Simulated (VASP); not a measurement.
Method: LDA (Ceperley-Alder, Perdew-Zunger), VASP's LDA PAW potentials (set 64) (plane waves; VASP).

VASP ran on this input.

### KPOINTS
```
Automatic mesh
0
Gamma
7 7 7
0 0 0
```

INCAR:
```
# general
SYSTEM =KI
PREC   =Accurate
ENCUT  =500
LREAL  =F
LASPH  =T

# electronic loop
EDIFF  =1E-6
NELM   =100
ALGO   =Normal
LMAXMIX=4

# smearing
ISMEAR =0
SIGMA  =0.05

# ions
IBRION =2
NSW    =40
ISIF   =3
EDIFFG =-0.02
PSTRESS=200

# output
LWAVE  =F
LCHARG =F
```

File POSCAR:
```
KI
1
    0.0000000000     3.0899633995     3.0899633995
    3.0899633995     0.0000000000     3.0899633995
    3.0899633995     3.0899633995     0.0000000000
K I
1 1
Direct
  0.0000000000   0.0000000000   0.0000000000
  0.5000000000   0.5000000000   0.5000000000
```

POTCAR, in this order: K_sv I (LDA.64 set). Program: vasp_std.

The resulting files:

OUTCAR:
```
 ion  position               nearest neighbor table
   1  0.000  0.000  0.000-   2 3.09   2 3.09   2 3.09   2 3.09   2 3.09   2 3.09
   2  0.500  0.500  0.500-   1 3.09   1 3.09   1 3.09   1 3.09   1 3.09   1 3.09
  LATTYP: Found a face centered cubic cell.
 ALAT       =     6.1799267990
 Subroutine PRICEL returns:
 Original cell was already a primitive cell.
 Subroutine GETGRP returns: Found 48 space group operations
The static configuration has the point symmetry O_h .
The dynamic configuration has the point symmetry O_h .
 Subroutine INISYM returns: Found 48 space group operations
 Subroutine IBZKPT returns following result:
 Found     20 irreducible k-points:

 Following reciprocal coordinates:
            Coordinates               Weight
  0.000000  0.000000  0.000000      1.000000
  0.142857  0.000000  0.000000      8.000000
  0.285714  0.000000  0.000000      8.000000
  0.428571  0.000000  0.000000      8.000000
  0.142857  0.142857  0.000000      6.000000
  0.285714  0.142857  0.000000     24.000000
  0.428571  0.142857  0.000000     24.000000
 -0.428571  0.142857  0.000000     24.000000
 -0.285714  0.142857  0.000000     24.000000
 -0.142857  0.142857  0.000000     12.000000
  0.285714  0.285714  0.000000      6.000000
  0.428571  0.285714  0.000000     24.000000
 -0.428571  0.285714  0.000000     24.000000
 -0.285714  0.285714  0.000000     12.000000
  0.428571  0.428571  0.000000      6.000000
 -0.428571  0.428571  0.000000     12.000000
  0.428571  0.285714  0.142857     24.000000
 -0.428571  0.285714  0.142857     48.000000
 -0.428571  0.428571  0.142857     24.000000
 -0.285714  0.428571  0.142857     24.000000
   k-points           NKPTS =     20   k-points in BZ     NKDIM =     20   number of bands    NBANDS=     12
   number of dos      NEDOS =    301   number of ions     NIONS =      2
   total plane-waves  NPLWV =  32768
   dimension x,y,z NGX =    32 NGY =   32 NGZ =   32
...
```

### OSZICAR
```
       N       E                     dE             d eps       ncg     rms          rms(c)
DAV:   1     0.992418042682E+02    0.99242E+02   -0.68436E+03   480   0.114E+03
DAV:   2     0.384420091879E+00   -0.98857E+02   -0.91997E+02   564   0.289E+02
DAV:   3    -0.547885965649E+01   -0.58633E+01   -0.58253E+01   620   0.589E+01
DAV:   4    -0.576053749501E+01   -0.28168E+00   -0.28134E+00   828   0.130E+01
DAV:   5    -0.576330494461E+01   -0.27674E-02   -0.27672E-02   620   0.118E+00    0.819E+00
DAV:   6    -0.569821767806E+01    0.65087E-01   -0.77538E-02   596   0.206E+00    0.535E+00
DAV:   7    -0.568803599240E+01    0.10182E-01   -0.10637E-01   600   0.225E+00    0.544E-01
DAV:   8    -0.568579529643E+01    0.22407E-02   -0.19339E-02   588   0.121E+00    0.922E-02
DAV:   9    -0.568586570059E+01   -0.70404E-04   -0.82075E-04   616   0.231E-01    0.615E-02
DAV:  10    -0.568587383686E+01   -0.81363E-05   -0.69596E-05   644   0.633E-02    0.350E-02
DAV:  11    -0.568587110629E+01    0.27306E-05   -0.25714E-05   596   0.463E-02    0.863E-03
DAV:  12    -0.568587106328E+01    0.43011E-07   -0.17590E-06   568   0.121E-02
   1 F= 0.16797507E+01 E0= 0.16797507E+01  d E =0.167975E+01
       N       E                     dE             d eps       ncg     rms          rms(c)
DAV:   1    -0.108471387128E+02   -0.51613E+01   -0.17284E+02   600   0.155E+02    0.304E+01
DAV:   2    -0.512271909030E+01    0.57244E+01   -0.10164E+01   544   0.418E+01    0.685E+00
DAV:   3    -0.381326008034E+01    0.13095E+01   -0.45234E+00   876   0.192E+01    0.430E+00
DAV:   4    -0.378100805554E+01    0.32252E-01   -0.20632E-01   848   0.281E+00    0.302E+00
DAV:   5    -0.380562962120E+01   -0.24622E-01   -0.11079E-01   764   0.161E+00    0.770E-01
DAV:   6    -0.380761478978E+01   -0.19852E-02   -0.24103E-03   584   0.406E-01    0.211E-01
DAV:   7    -0.380776803830E+01   -0.15325E-03   -0.17856E-03   800   0.377E-01    0.106E-01
DAV:   8    -0.380775301120E+01    0.15027E-04   -0.26442E-05   592   0.494E-02    0.683E-02
DAV:   9    -0.380774488388E+01    0.81273E-05   -0.46847E-05   796   0.778E-02    0.335E-03
DAV:  10    -0.380774473280E+01    0.15108E-06   -0.10491E-06   456   0.124E-02
   2 F= 0.17645289E+01 E0= 0.17645289E+01  d E =0.847781E-01
       N       E                     dE             d eps       ncg     rms          rms(c)
DAV:   1    -0.664301349695E+01   -0.28353E+01   -0.42380E+01   544   0.791E+01    0.108E+01
DAV:   2    -0.550382104199E+01    0.11392E+01   -0.38171E+00   700   0.199E+01    0.625E+00
DAV:   3    -0.509969181848E+01    0.40413E+00   -0.65752E-01   888   0.781E+00    0.572E+00
DAV:   4    -0.504590669008E+01    0.53785E-01   -0.14759E-01   816   0.249E+00    0.246E+00
DAV:   5    -0.504062606396E+01    0.52806E-02   -0.74458E-02   836   0.183E+00    0.323E-01
DAV:   6    -0.504098452121E+01   -0.35846E-03   -0.84770E-04   572   0.248E-01    0.116E-01
DAV:   7    -0.504103763064E+01   -0.53109E-04   -0.12572E-04   784   0.631E-02    0.283E-02
DAV:   8    -0.504103230510E+01    0.53255E-05   -0.99464E-06   868   0.323E-02    0.228E-02
DAV:   9    -0.504103134190E+01    0.96320E-06   -0.13991E-06   484   0.119E-02
   3 F= 0.14249758E+01 E0= 0.14249758E+01  d E =-.254775E+00
       N       E                     dE             d eps       ncg     rms          rms(c)
DAV:   1    -0.501995047478E+01    0.21082E-01   -0.24275E-02   600   0.188E+00    0.190E-01
DAV:   2    -0.501922460803E+01    0.72587E-03   -0.19215E-03   572   0.500E-01    0.104E-01
DAV:   3    -0.501898722430E+01    0.23738E-03   -0.81417E-04   848   0.279E-01    0.865E-02
DAV:   4    -0.501899675030E+01   -0.95260E-05   -0.26987E-05   612   0.688E-02    0.267E-02
DAV:   5    -0.501899546879E+01    0.12815E-05   -0.28319E-05   812   0.369E-02    0.796E-03
DAV:   6    -0.501899578629E+01   -0.31749E-06   -0.33717E-07   364   0.530E-03
   4 F= 0.14247478E+01 E0= 0.14247478E+01  d E =-.255003E+00
```

**OUTCAR**
```
------------------------ aborting loop because EDIFF is reached ----------------------------------------
  FORCE on cell =-STRESS in cart. coord.  units (eV):
  Direction    XX          YY          ZZ          XY          YZ          ZX
  --------------------------------------------------------------------------------------
  Total        6.4311613      6.4311613      6.4311613     -0.0000000     -0.0000000      0.0000000
  in kB      199.6094723    199.6094723    199.6094723     -0.0000000     -0.0000000      0.0000000
  external PRESSURE =      -0.3905277 kB  Pullay stress =     200.0000000 kB
  volume of cell :       51.62
      direct lattice vectors                 reciprocal lattice vectors
     0.000000000  2.955263977  2.955263977    -0.169189624  0.169189624  0.169189624
     2.955263977  0.000000000  2.955263977     0.169189624 -0.169189624  0.169189624
     2.955263977  2.955263977  0.000000000     0.169189624  0.169189624 -0.169189624
  FREE ENERGIE OF THE ION-ELECTRON SYSTEM (eV)
  ---------------------------------------------------
  free  energy   TOTEN  =        -5.0189957863 eV

  energy  without entropy=       -5.0189957863  energy(sigma->0) =       -5.01899579
  enthalpy is  TOTEN    =         1.4247477789 eV   P V=        6.4437435652

 reached required accuracy - stopping structural energy minimisation
```
(Selected blocks of OUTCAR.)

File CONTCAR:
```
KI
   1.00000000000000
     0.0000000000000000    2.9552639768930957    2.9552639768930957
     2.9552639768930957    0.0000000000000000    2.9552639768930957
     2.9552639768930957    2.9552639768930957    0.0000000000000000
  K               I
     1     1
Direct
     0.0000000000000000    0.0000000000000000    1.0000000000000000
     0.5000000000000000    0.5000000000000000    0.5000000000000000
```

### OUTCAR
```
 val. band max:        3.5101000875   @ k =   0.0000   0.0000   0.0000

 cond. band min:       6.5848118585   @ k =   0.4286   0.4286   0.0000


 Fermi energy:         3.7907326455

 k-point     1 :       0.0000    0.0000    0.0000
  band No.  band energies     occupation
      1     -24.4092      2.00000
      2      -8.4564      2.00000
      3      -8.2386      2.00000
      4      -8.2386      2.00000
      5      -8.2386      2.00000
      6       3.5101      2.00000
      7       3.5101      2.00000
      8       3.5101      2.00000
      9       8.8923      0.00000
     10       8.8923      0.00000
     11       8.8923      0.00000
     12       8.9962      0.00000

 k-point     2 :       0.1429    0.0000    0.0000
  band No.  band energies     occupation
      1     -24.4010      2.00000
      2      -9.0197      2.00000
      3      -8.2385      2.00000
      4      -8.2385      2.00000
      5      -7.5774      2.00000
      6       2.6878      2.00000
      7       3.2152      2.00000
      8       3.2152      2.00000
      9       8.7263      0.00000
     10       9.2570      0.00000
     11       9.2570      0.00000
     12      10.0288      0.00000

 k-point     3 :       0.2857    0.0000    0.0000
  band No.  band energies     occupation
      1     -24.3825      2.00000
      2      -9.5019      2.00000
      3      -8.2382      2.00000
      4      -8.2382      2.00000
      5      -6.8476      2.00000
      6       1.3180      2.00000
      7       2.6699      2.00000
      8       2.6699      2.00000
      9       8.6900      0.00000
     10      10.2033      0.00000
     11      10.2033      0.00000
     12      11.7718      0.00000

 k-point     4 :       0.4286    0.0000    0.0000
  band No.  band energies     occupation
      1     -24.3677      2.00000
      2      -9.7572      2.00000
      3      -8.2376      2.00000
      4      -8.2376      2.00000
      5      -6.3556      2.00000
      6       0.4119      2.00000
...
```

Energy and stress use the plane-wave basis of the starting cell. Unless said otherwise, spin-orbit coupling is left out, though it shifts the bands of the heavy elements here.

The compound is KI in the rock salt structure. This run relaxes it under an external pressure of 20 GPa, where real KI has long since gone over to the CsCl structure, so the rock salt cell here is a hypothetical phase held by symmetry. Symmetry was kept, so distortions that lower it aren't found.
